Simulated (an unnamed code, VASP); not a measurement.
# Ta (Ta(100)-(2x1) missing row): VASP beside the unnamed code, part 2 of 3

One calculation is typed for both programs; each brings its own data sets. How far apart do they land? Of the first pair: The structure shown is the start of the unnamed-code relaxation below; VASP solves that cell, so the two are compared at the walk's first step.

VASP 6.6.1 and the unnamed code.

So far: Starting point; the unnamed code: relaxation, PBE.

**3. VASP: single point, PBE, start cell, pair 1**

Level of this step: PBE; plane waves and PAW (Ta_pv) (VASP).

The same cell, functional, mesh and smearing now go to VASP, with its own data sets.

Lines of VASP's logs that name or quote its potential files are left out.

The input, INCAR:

```
SYSTEM = Ta
PREC = Accurate
ENCUT = 400
EDIFF = 1E-06
NELM = 120
ISMEAR = -1
SIGMA = 0.1
LREAL = .FALSE.
ALGO = Normal
GGA = PE
NBANDS = 61
LASPH = .TRUE.
LORBIT = 11
LWAVE = .FALSE.
LCHARG = .FALSE.
ISIF = 2
LDIPOL = .TRUE.
IDIPOL = 3
DIPOL = 0.5 0.5 0.484
LVHAR = .TRUE.
GGA_COMPAT = .FALSE.
NELMDL = -8
KPAR = 2
```

The input, POSCAR:

```
Ta
1.0
    6.6200000000      0.0000000000      0.0000000000
    0.0000000000      3.3100000000      0.0000000000
    0.0000000000      0.0000000000     23.6200000000
Ta
9
Direct
    0.0000000000      0.0000000000      0.3598645216
    0.5000000000      0.0000000000      0.3598645216
    0.2500000000      0.5000000000      0.4299322608
    0.7500000000      0.5000000000      0.4299322608
    0.0000000000      0.0000000000      0.5000000000
    0.5000000000      0.0000000000      0.5000000000
    0.2500000000      0.5000000000      0.5700677392
    0.7500000000      0.5000000000      0.5700677392
    0.0000000000      0.0000000000      0.6401354784
```

The input, KPOINTS:

```
Automatic mesh
0
Gamma
4 8 1
0 0 0
```

PAW data sets: Ta_pv (PBE family, release 64).

Started as:

```
> mpirun -np 2 vasp_std
```

Numbers of over 12 decimals in the logs are rounded to 6 here.

Log:

```text
[banner, memory and clock lines left out]
running    2 mpi-ranks, on    1 nodes
 distrk:  each k-point on    1 cores,    2 groups
 distr:  one band on    1 cores,    1 groups

 POSCAR found type information on POSCAR Ta
 POSCAR found :  1 types and       9 ions
 LDA part: xc-table for (Slater+PW92), standard interpolation
 POSCAR, INCAR and KPOINTS ok, starting setup
 FFT: planning ... GRIDC
 FFT: planning ... GRID_SOFT
 FFT: planning ... GRID
 WAVECAR not read
 entering main loop
       N       E                     dE             d eps       ncg     rms          rms(c)
DAV:   1     0.681161038076E+03    0.68116E+03   -0.49630E+04  2430   0.113E+03
DAV:   2    -0.725712008167E+02   -0.75373E+03   -0.73695E+03  2180   0.331E+02
DAV:   3    -0.107851761021E+03   -0.35281E+02   -0.33843E+02  2224   0.616E+01
DAV:   4    -0.109981874357E+03   -0.21301E+01   -0.20939E+01  2588   0.119E+01
DAV:   5    -0.110045996503E+03   -0.64122E-01   -0.63803E-01  2508   0.194E+00
DAV:   6    -0.110049057610E+03   -0.30611E-02   -0.30546E-02  2596   0.363E-01
DAV:   7    -0.110049249070E+03   -0.19146E-03   -0.19113E-03  2500   0.723E-02
DAV:   8    -0.110049264500E+03   -0.15429E-04   -0.15407E-04  2212   0.161E-02    0.361E+01
DAV:   9    -0.113557994191E+03   -0.35087E+01   -0.13287E+02  2538   0.426E+01    0.227E+01
DAV:  10    -0.131994823404E+03   -0.18437E+02   -0.35771E+02  2658   0.445E+01    0.233E+01
DAV:  11    -0.123769047894E+03    0.82258E+01   -0.34527E+02  2651   0.454E+01    0.209E+01
DAV:  12    -0.104315957611E+03    0.19453E+02   -0.83451E+01  2487   0.206E+01    0.109E+01
DAV:  13    -0.100312483413E+03    0.40035E+01   -0.14814E+01  2556   0.109E+01    0.629E+00
DAV:  14    -0.992727135667E+02    0.10398E+01   -0.23079E+00  2572   0.602E+00    0.417E+00
[...]
DAV:  28    -0.985202463266E+02   -0.20795E-04   -0.87763E-06  1815   0.104E-02    0.513E-03
DAV:  29    -0.985202550929E+02   -0.87663E-05   -0.27094E-06  1583   0.605E-03    0.291E-03
DAV:  30    -0.985202639993E+02   -0.89063E-05   -0.99744E-07  1375   0.397E-03    0.211E-03
DAV:  31    -0.985202696864E+02   -0.56871E-05   -0.75485E-07  1367   0.209E-03    0.128E-03
DAV:  32    -0.985202739731E+02   -0.42867E-05   -0.55123E-07  1327   0.164E-03    0.530E-04
DAV:  33    -0.985202766636E+02   -0.26905E-05   -0.34795E-07  1287   0.136E-03    0.253E-04
DAV:  34    -0.985202777633E+02   -0.10997E-05   -0.12269E-07  1223   0.760E-04    0.134E-04
DAV:  35    -0.985202783148E+02   -0.55152E-06   -0.64210E-08  1175   0.543E-04
   1 F= -.98520278E+02 E0= -.98345347E+02  d E =-.349863E+00
```

Hardware: 2 MPI ranks of Intel Xeon Platinum 8259CL at 2.50GHz (Skylake/Cascade Lake), shared host.

From OUTCAR (step 3):

```text
ion  position               nearest neighbor table
   1  0.000  0.000  0.360-   3 2.87   4 2.87   3 2.87   4 2.87   5 3.31   2 3.31   2 3.31
   2  0.500  0.000  0.360-   3 2.87   4 2.87   3 2.87   4 2.87   6 3.31   1 3.31   1 3.31
   3  0.250  0.500  0.430-   1 2.87   2 2.87   5 2.87   6 2.87   1 2.87   2 2.87   5 2.87   6 2.87
                             7 3.31   4 3.31   4 3.31
   4  0.750  0.500  0.430-   1 2.87   2 2.87   5 2.87   6 2.87   1 2.87   2 2.87   5 2.87   6 2.87
                             8 3.31   3 3.31   3 3.31
   5  0.000  0.000  0.500-   3 2.87   4 2.87   7 2.87   8 2.87   3 2.87   4 2.87   7 2.87   8 2.87
                             1 3.31   9 3.31   6 3.31   6 3.31
   6  0.500  0.000  0.500-   3 2.87   4 2.87   7 2.87   8 2.87   3 2.87   4 2.87   7 2.87   8 2.87
                             2 3.31   5 3.31   5 3.31
   7  0.250  0.500  0.570-   5 2.87   6 2.87   9 2.87   5 2.87   6 2.87   9 2.87   3 3.31   8 3.31
                             8 3.31
   8  0.750  0.500  0.570-   5 2.87   6 2.87   9 2.87   5 2.87   6 2.87   9 2.87   4 3.31   7 3.31
                             7 3.31
   9  0.000  0.000  0.640-   7 2.87   8 2.87   7 2.87   8 2.87   5 3.31

  LATTYP: Found a simple orthorhombic cell.
 ALAT       =     3.3100000000
 B/A-ratio  =     2.0000000000
 C/A-ratio  =     7.1359516616

 Subroutine GETGRP returns: Found  4 space group operations
 (whereof  4 operations were pure point group operations)

The static configuration has the point symmetry C_2v.

 Found     15 irreducible k-points:

   k-points           NKPTS =     15   k-points in BZ     NKDIM =     15   number of bands    NBANDS=     61

   dimension x,y,z NGX =    48 NGY =   24 NGZ =  160
   dimension x,y,z NGXF=    96 NGYF=   48 NGZF=  320

   ENCUT  =  400.0 eV  29.40 Ry    5.42 a.u.  10.80  5.40 38.52*2*pi/ulx,y,z

   NELECT =      99.0000    total number of electrons

 k-points in reciprocal lattice and weights: Automatic mesh
   0.00000000  0.00000000  0.00000000       0.031
   0.25000000  0.00000000  0.00000000       0.062
   0.50000000  0.00000000  0.00000000       0.031
   0.00000000  0.12500000  0.00000000       0.062
   0.25000000  0.12500000  0.00000000       0.125
   0.50000000  0.12500000  0.00000000       0.062
   0.00000000  0.25000000  0.00000000       0.062
   0.25000000  0.25000000  0.00000000       0.125
   0.50000000  0.25000000  0.00000000       0.062
[...]
0.25000000  0.50000000  0.00000000       0.062
   0.50000000  0.50000000  0.00000000       0.031

 dipolmoment           0.000000      0.000000     -0.046916 electrons x Angstroem

 average (electrostatic) potential at core
       1 -43.9120       2 -43.8984       3 -42.9057       4 -42.9057       5 -42.8792
       6 -42.7676       7 -43.2341       8 -43.2341       9 -43.5621

 E-fermi :  -0.6560

 k-point     1 :       0.0000    0.0000    0.0000
  band No.  band energies     occupation
    ...
     43      -1.4175      1.99901
     44      -0.9423      1.89196
     45      -0.8214      1.67885
     46      -0.7658      1.49989
     47      -0.7421      1.40589
     48      -0.4939      0.33015
     49      -0.3843      0.12400
     50      -0.2245      0.02637
     51      -0.2177      0.02467
     52      -0.0974      0.00747
    ...

 k-point     2 :       0.2500    0.0000    0.0000
  band No.  band energies     occupation
    ...
     44      -1.2156      1.99260
     45      -1.0302      1.95367
     46      -0.8778      1.80365
     47      -0.7409      1.40084
     48      -0.5505      0.51643
     49      -0.5461      0.49996
     50      -0.4756      0.28268
     51      -0.3077      0.05957
     52      -0.2737      0.04279
     53       0.0696      0.00141
    ...

 k-point     3 :       0.5000    0.0000    0.0000
  band No.  band energies     occupation
    ...
     46      -1.1236      1.98155
     47      -1.0753      1.97024
     48      -1.0003      1.93802
     49      -0.6291      0.86635
     50      -0.5657      0.57681
     51      -0.3199      0.06704
     52      -0.2730      0.04248
     53      -0.0251      0.00363
     54       0.0862      0.00120
     55       0.2473      0.00024
    ...

  Total      -10.7649692    -13.8587984     -8.1215822      0.0000000      0.0000000      0.0000000
  in kB      -33.3240286    -42.9012832    -25.1411621      0.0000000      0.0000000      0.0000000
  external PRESSURE =     -33.7888246 kB  Pullay stress =       0.0000000 kB

  energy-cutoff  :      400.00
  volume of cell :      517.57
      direct lattice vectors                 reciprocal lattice vectors
     6.620000000  0.000000000  0.000000000     0.151057402  0.000000000  0.000000000
     0.000000000  3.310000000  0.000000000     0.000000000  0.302114804  0.000000000
     0.000000000  0.000000000 23.620000000     0.000000000  0.000000000  0.042337003

 POSITION                                       TOTAL-FORCE (eV/Angst)
 -----------------------------------------------------------------------------------
      0.00000      0.00000      8.50000         0.000000     -0.000000      1.262083
      3.31000      0.00000      8.50000         0.000000     -0.000000      1.077052
      1.65500      1.65500     10.15500        -0.104806     -0.000000     -1.049626
      4.96500      1.65500     10.15500         0.104806      0.000000     -1.049626
      0.00000      0.00000     11.81000         0.000000     -0.000000      0.071470
      3.31000      0.00000     11.81000         0.000000     -0.000000     -0.104812
      1.65500      1.65500     13.46500        -0.765509     -0.000000      0.927272
      4.96500      1.65500     13.46500         0.765509     -0.000000      0.927272
      0.00000      0.00000     15.12000         0.000000     -0.000000     -2.061085
 -----------------------------------------------------------------------------------
    total drift:                                0.000000      0.000000      0.000332

  FREE ENERGIE OF THE ION-ELECTRON SYSTEM (eV)
  ---------------------------------------------------
  free  energy   TOTEN  =       -98.5202783148 eV

  energy  without entropy=      -98.1704149446  energy(sigma->0) =      -98.34534663

 vacuum level on the upper side and lower side of the slab         2.933         3.320

 total charge
# of ion       s       p       d       tot
------------------------------------------
    1        0.370   6.068   2.248   8.686
    2        0.370   6.069   2.249   8.688
    3        0.371   6.173   2.353   8.896
    4        0.371   6.173   2.353   8.896
    5        0.367   6.180   2.350   8.897
    6        0.368   6.167   2.381   8.916
    7        0.368   6.127   2.292   8.787
    8        0.368   6.127   2.292   8.787
    9        0.399   6.019   2.328   8.746
--------------------------------------------------
tot          3.353  55.103  20.845  79.301

[... 3 further parts left out ...]
```

**4. Differences**

Known differences besides the potentials themselves: the data sets hold 117 valence electrons in the unnamed code (on its default PAW (the set named soft_2) files) and 99 in VASP; the cutoff is 420 eV in the unnamed code and 400 eV in VASP. Total energies have different zeros and are not compared.

Forces (eV/Å; atoms numbered as in POSCAR):

```tsv
atom	unnamed code x, y, z	VASP x, y, z
Ta1	0.000, 0.000, 1.263	0.000, 0.000, 1.262
Ta2	0.000, 0.000, 1.078	0.000, 0.000, 1.077
Ta3	-0.106, 0.000, -1.040	-0.105, 0.000, -1.050
Ta4	0.106, 0.000, -1.040	0.105, 0.000, -1.050
Ta5	0.000, 0.000, 0.063	0.000, 0.000, 0.071
Ta6	0.000, 0.000, -0.107	0.000, 0.000, -0.105
Ta7	-0.760, 0.000, 0.921	-0.766, 0.000, 0.927
Ta8	0.760, 0.000, 0.921	0.766, 0.000, 0.927
Ta9	0.000, 0.000, -2.060	0.000, 0.000, -2.061
```

The forces differ by 3.8 meV/Å r.m.s., which is 0.6 % of the r.m.s. force of 0.670 eV/Å (both taken over all components). Where the cell holds vacuum, a pressure given here is an average over it and none of the material.

**5. The unnamed code: relaxation, PBE**

This run makes the geometry at which the two programs are then compared.

The structure compared here is the end of the unnamed-code relaxation.

This is the run of step 2 again, met here at its other cell.

**6. VASP: single point, PBE, relaxed atoms in a fixed cell, pair 2**

The same cell, functional, mesh and smearing now go to VASP, with its own data sets.

Changes to INCAR since step 3:

```diff
@@ -18,3 +18,3 @@
 IDIPOL = 3
-DIPOL = 0.5 0.5 0.484
+DIPOL = 0.5 0.5 0.483
 LVHAR = .TRUE.
```

The input, POSCAR:

```
Ta
1.0
    6.6200000000      0.0000000000      0.0000000000
    0.0000000000      3.3100000000      0.0000000000
    0.0000000000      0.0000000000     23.6200000000
Ta
9
Direct
    0.0000000000      0.0000000000      0.3598645216
    0.5000000000      0.0000000000      0.3598645216
    0.2500000000      0.5000000000      0.4299322608
    0.7500000000      0.5000000000      0.4299322608
    0.0000000000      0.0000000000      0.4986553897
    0.5000000000      0.0000000000      0.5001017407
    0.2439604565      0.5000000000      0.5701838891
    0.7560395435      0.5000000000      0.5701838891
    0.0000000000      0.0000000000      0.6294528773
```

KPOINTS is that of step 3.

Started as:

```
> mpirun -np 2 vasp_std
```

Log:

```text
[... set-up lines as in an earlier step ...]
 entering main loop
       N       E                     dE             d eps       ncg     rms          rms(c)
DAV:   1     0.685035859812E+03    0.68504E+03   -0.49760E+04  2414   0.113E+03
DAV:   2    -0.716385388189E+02   -0.75667E+03   -0.73813E+03  2169   0.332E+02
DAV:   3    -0.107629857942E+03   -0.35991E+02   -0.34556E+02  2187   0.620E+01
DAV:   4    -0.109781941196E+03   -0.21521E+01   -0.21069E+01  2588   0.121E+01
[...]
DAV:  33    -0.988307949355E+02   -0.62538E-05   -0.73361E-07  1341   0.146E-03    0.281E-04
DAV:  34    -0.988307971161E+02   -0.21807E-05   -0.18161E-07  1248   0.911E-04    0.137E-04
DAV:  35    -0.988307981010E+02   -0.98483E-06   -0.80168E-08  1155   0.675E-04
   1 F= -.98830798E+02 E0= -.98664162E+02  d E =-.333272E+00
```

OUTCAR, selected parts (step 6):

```text
  Total       -8.1279239     -9.0804151     -4.2662460      0.0000000      0.0000000      0.0000000
  in kB      -25.1607935    -28.1093246    -13.2065872      0.0000000      0.0000000      0.0000000
  external PRESSURE =     -22.1589018 kB  Pullay stress =       0.0000000 kB

 POSITION                                       TOTAL-FORCE (eV/Angst)
 -----------------------------------------------------------------------------------
      0.00000      0.00000      8.50000         0.000000      0.000000      1.345040
      3.31000      0.00000      8.50000         0.000000      0.000000      1.200386
      1.65500      1.65500     10.15500         0.024796      0.000000     -1.282641
      4.96500      1.65500     10.15500        -0.024796      0.000000     -1.282641
      0.00000      0.00000     11.77824         0.000000      0.000000      0.001877
      3.31000      0.00000     11.81240         0.000000      0.000000      0.006237
      1.61502      1.65500     13.46774        -0.009480      0.000000      0.007482
      5.00498      1.65500     13.46774         0.009480      0.000000      0.007482
      0.00000      0.00000     14.86768         0.000000      0.000000     -0.003222
 -----------------------------------------------------------------------------------
    total drift:                                0.000000      0.000000      0.000476

  FREE ENERGIE OF THE ION-ELECTRON SYSTEM (eV)
  ---------------------------------------------------
  free  energy   TOTEN  =       -98.8307981010 eV

  energy  without entropy=      -98.4975258545  energy(sigma->0) =      -98.66416198

[... 2 parts as in an earlier step ...]

[... 1 further part left out ...]
[key lines of the parts left out:]
E-fermi :  -0.6687
```

**7. Differences**

What differs besides the data sets and the points named for the pairs above, as far as they apply: the data sets hold 117 valence electrons in the unnamed code (on its default PAW (the set named soft_2) files) and 99 in VASP. Total energies have different zeros and are not compared.

Both answers:

```tsv
quantity	unnamed code	VASP	difference
work function, lower of the two faces (eV)	3.61	3.61	0.00
work function, higher of the two faces (eV)	3.97	3.97	0.00
```

Forces (eV/Å; atoms numbered as in POSCAR):

```tsv
atom	unnamed code x, y, z	VASP x, y, z
Ta1	0.000, 0.000, 1.346	0.000, 0.000, 1.345
Ta2	0.000, 0.000, 1.201	0.000, 0.000, 1.200
Ta3	0.023, 0.000, -1.274	0.025, 0.000, -1.283
Ta4	-0.023, 0.000, -1.274	-0.025, 0.000, -1.283
Ta5	0.000, 0.000, -0.005	0.000, 0.000, 0.002
Ta6	0.000, 0.000, 0.008	0.000, 0.000, 0.006
Ta7	-0.009, 0.000, 0.005	-0.009, 0.000, 0.007
Ta8	0.009, 0.000, 0.005	0.009, 0.000, 0.007
Ta9	0.000, 0.000, -0.013	0.000, 0.000, -0.003
```

The forces differ by 3.5 meV/Å r.m.s., which is 0.7 % of the r.m.s. force of 0.492 eV/Å (both taken over all components). Where the cell holds vacuum, a pressure given here is an average over it and none of the material.

(Part 2 of 3 ends here.)

[Lines on the potential files, build, host, timing and source positions are cut from VASP's logs without a mark.]

[Logs are printed without paths, hosts, clocks, repeated set-up lines and the standing remarks that a program may print on its own settings, such as how far it seeks lower states.]

[Hosts, paths, dates, database ids (printed as entryN), source tags and the programs' standing remarks are cut or masked in the printed files.]

[VASP runs that did not converge can be left out without a line of their own.]
